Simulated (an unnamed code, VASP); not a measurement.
# Cross-check of HfO2 between VASP and the unnamed code, part 3 of 3

Wanted: the spread between two codes on one cell, functional and k mesh. Of the first pair: The structure shown is the start of the unnamed-code relaxation below; VASP solves that cell, so the two are compared at the walk's first step.

VASP 6.6.1 and the unnamed code.

So far. Step 3 (VASP: single point, PBE, start cell, pair 1): The run ends at a pressure of -6.95 GPa, with forces up to 2.1 eV/Å.

## Step 6: VASP: single point, PBE, relaxed cell, pair 2

Level of this step: PBE; plane waves and PAW (Hf_pv, O) (VASP).

The same cell, functional, mesh and smearing now go to VASP, with its own data sets.

INCAR reads:

```
SYSTEM = HfO2
PREC = Accurate
ENCUT = 600
EDIFF = 1E-06
NELM = 120
ISMEAR = -1
SIGMA = 0.05
LREAL = .FALSE.
ALGO = Normal
GGA = PE
NBANDS = 132
LASPH = .TRUE.
LORBIT = 11
LWAVE = .FALSE.
LCHARG = .FALSE.
ISIF = 2
GGA_COMPAT = .FALSE.
EFERMI = MIDGAP
KPAR = 4
```

POSCAR reads:

```
HfO2
1.0
    5.7953764257     -0.2832851072      0.0767530461
   -0.2832851072      8.2554629045     -0.4296284632
    0.0767530461     -0.4296284632      8.1138100255
Hf O
10 20
Direct
    0.1259351011      0.0206879132      0.9647479103
    0.8094938769      0.4080439489      0.0406579826
    0.8718147818      0.3461275038      0.6049795579
    0.1942153031      0.6926142714      0.7214735748
    0.6780071549      0.9928111581      0.7599888672
    0.6664893647      0.6535842219      0.4255779951
    0.3157886788      0.3642252945      0.8725457726
    0.3326549257      0.3535684396      0.3025675361
    0.7828262076      0.0497075459      0.2755131467
    0.2416535708      0.7144505601      0.1652253639
    0.4058627821      0.1305369331      0.8360410351
    0.5163539976      0.7843103613      0.6378609985
    0.4672809800      0.4952538969      0.0979038890
    0.7794941164      0.9936065014      0.0068131117
    0.9110826076      0.6106663019      0.5851056595
    0.1252050101      0.2697071152      0.0873365408
    0.2225377484      0.4396621037      0.6588569157
    0.0095234615      0.8966209252      0.7420634126
    0.7070506084      0.0971207793      0.5392483117
    0.0906660573      0.9342395955      0.2101598715
    0.3087773983      0.5977365532      0.3757609261
    0.9064291308      0.5937423227      0.2259962829
    0.0418211592      0.2432006583      0.3952768388
    0.0936607945      0.5630884867      0.9429387616
    0.3326835770      0.8272615513      0.9453229804
    0.6127540853      0.2303676608      0.1849444585
    0.9466675314      0.2242346141      0.8158112290
    0.5743905482      0.8404569786      0.2825131898
    0.6053520908      0.4097901555      0.4590969060
    0.6527763496      0.4301636480      0.8183259736
```

KPOINTS reads:

```
Automatic mesh
0
Gamma
2 2 2
0 0 0
```

The projector-augmented-wave data sets are Hf_pv and O (PBE family, release 64).

On the command line:

```bash
mpirun -np 4 vasp_std
```

What it wrote:

```text
[banner, memory and clock lines left out]
running    4 mpi-ranks, on    1 nodes
[...]
[... a notice as in an earlier step ...]

 LDA part: xc-table for (Slater+PW92), standard interpolation
 POSCAR, INCAR and KPOINTS ok, starting setup
[...]
entering main loop
       N       E                     dE             d eps       ncg     rms          rms(c)
DAV:   1     0.167245258631E+04    0.16725E+04   -0.13375E+05  2112   0.183E+03
DAV:   2    -0.218705668248E+03   -0.18912E+04   -0.18275E+04  2528   0.460E+02
DAV:   3    -0.352997653928E+03   -0.13429E+03   -0.13340E+03  2432   0.108E+02
DAV:   4    -0.356222578848E+03   -0.32249E+01   -0.32146E+01  2584   0.174E+01
[...]
DAV:  16    -0.299809378200E+03   -0.36552E-05   -0.18976E-05  2560   0.146E-02    0.870E-03
DAV:  17    -0.299809379355E+03   -0.11547E-05   -0.18151E-06  1760   0.465E-03    0.509E-03
DAV:  18    -0.299809379889E+03   -0.53415E-06   -0.14244E-06  1600   0.411E-03
   1 F= -.29980938E+03 E0= -.29980938E+03  d E =-.128509E-16
```

Hardware: 4 MPI ranks of Intel Xeon Platinum 8488C (Sapphire Rapids), shared host.

OUTCAR, selected parts (step 6):

```text
  Total       -6.9774690     -6.5850290     -6.7595537      0.0343423     -0.1112969     -0.1409820
  in kB      -28.9283548    -27.3013117    -28.0248854      0.1423819     -0.4614332     -0.5845069
  external PRESSURE =     -28.0848506 kB  Pullay stress =       0.0000000 kB

 POSITION                                       TOTAL-FORCE (eV/Angst)
 -----------------------------------------------------------------------------------
      0.79803     -0.27937      7.82856        -0.051150     -0.036451     -0.064729
      4.57885      3.12181      0.21671        -0.012931      0.077992     -0.019231
      5.00088      2.35055      4.82690        -0.005533      0.024076     -0.019863
      0.98472      5.35287      5.57124        -0.066151     -0.007253      0.007381
      3.70639      7.67753      5.79190         0.044591      0.037879      0.005865
      3.71007      5.02399      3.22342        -0.055575     -0.081392      0.054334
      1.79391      2.54252      6.94743        -0.014430      0.014759      0.011517
      1.85092      2.69464      2.32860         0.051203      0.080246     -0.038666
      4.54384      0.07023      2.27419         0.012471     -0.004898     -0.035912
      1.21076      5.75868      1.05221        -0.010562     -0.015685     -0.019836
      2.37932      0.60348      6.75855        -0.016382     -0.006542      0.043968
      2.81924      6.05453      4.87815        -0.004252      0.011510      0.009908
      2.57529      3.91411      0.61746        -0.013068     -0.086511      0.000995
      4.23651      7.97894     -0.31177         0.104999      0.040650     -0.036036
[...]
-----------------------------------------------------------------------------------
    total drift:                                0.000028      0.000541     -0.000022

  FREE ENERGIE OF THE ION-ELECTRON SYSTEM (eV)
  ---------------------------------------------------
  free  energy   TOTEN  =      -299.8093798892 eV

  energy  without entropy=     -299.8093798892  energy(sigma->0) =     -299.80937989

[... 1 part as in an earlier step ...]

[... 2 further parts left out ...]
[key lines of the parts left out:]
E-fermi :   4.1411
```

The run ends at a pressure of -2.81 GPa, with forces up to 0.16 eV/Å.

## Step 7: Comparison

What differs besides the data sets and the points named for the pairs above, as far as they apply: the data sets hold 380 valence electrons in the unnamed code (on its PAW soft_1 files) and 220 in VASP; the cutoff is 420 eV in the unnamed code and 600 eV in VASP; the unnamed code's pressure holds a Pulay correction, VASP's none. Total energies have different zeros and are not compared.

Both answers:

| quantity | unnamed code | VASP | difference |
| --- | --- | --- | --- |
| pressure (GPa) | 0.04 | -2.81 | +2.85 |
| gap on the k mesh (eV) | 3.926 | 3.890 | +0.036 |

Forces on 7 of the 30 atoms, those with the largest forces and the largest differences (eV/Å; atoms numbered as in POSCAR):

```
atom        unnamed x, y, z           VASP x, y, z
 Hf6    0.003, 0.004, 0.012  -0.056, -0.081, 0.054
 O14   0.000, 0.001, -0.001   0.105, 0.041, -0.036
 O17  -0.003, 0.005, -0.008   -0.079, 0.042, 0.116
 O18   0.002, -0.004, 0.004   0.005, -0.015, 0.118
 O21   0.009, -0.008, 0.003  0.107, -0.041, -0.116
 O25  -0.007, -0.002, 0.011   -0.157, 0.000, 0.021
 O30   0.002, 0.001, -0.002  -0.006, -0.094, 0.062
```

The forces differ by 49 meV/Å r.m.s., where the r.m.s. force is 0.004 eV/Å in the unnamed code and 0.050 eV/Å in VASP: the atoms lie near their places of rest in the unnamed code, so a percentage would say little (all taken over all components). A gap on the mesh is an upper bound, since the band edges may lie between its points; neither run holds spin-orbit coupling, which can move the band edges of a compound of Hf.

## Step 8: Summary of results

```
r.m.s. force difference (single point, PBE, start cell, pair 1)   : 7.6 % of the r.m.s. force
r.m.s. force difference (single point, PBE, relaxed cell, pair 2) : 49 meV/Å
difference in pressure (single point, PBE, relaxed cell, pair 2)  : 2.8 GPa
```

**Reading.** The r.m.s. force difference is 49 meV/Å (single point, PBE, relaxed cell, pair 2), beyond the 12 meV/Å picked in this series as the mark of a large difference. The data sets hold unlike numbers of valence electrons (380 in the unnamed code and 220 in VASP), so part of the differences may come from the potentials. What causes the difference of the single point, PBE, start cell, pair 1 pair stays open here. By the marks of this series, far apart in the single point, PBE, relaxed cell, pair 2 pair: the r.m.s. force difference, 49 meV/Å and the difference in pressure, 2.8 GPa. What causes the difference of the single point, PBE, relaxed cell, pair 2 pair stays open here. Such differences can come from data sets, numerical settings and the points named under the comparisons, not from the functional's error against experiment.

[Lines on the potential files, build, host, timing and source positions are cut from VASP's logs without a mark.]

[Logs are printed without paths, hosts, clocks, repeated set-up lines and the standing remarks that a program may print on its own settings, such as how far it seeks lower states.]

[Hosts, paths, dates, database ids (printed as entryN), source tags and the programs' standing remarks are cut or masked in the printed files.]

[VASP runs that did not converge can be left out without a line of their own.]
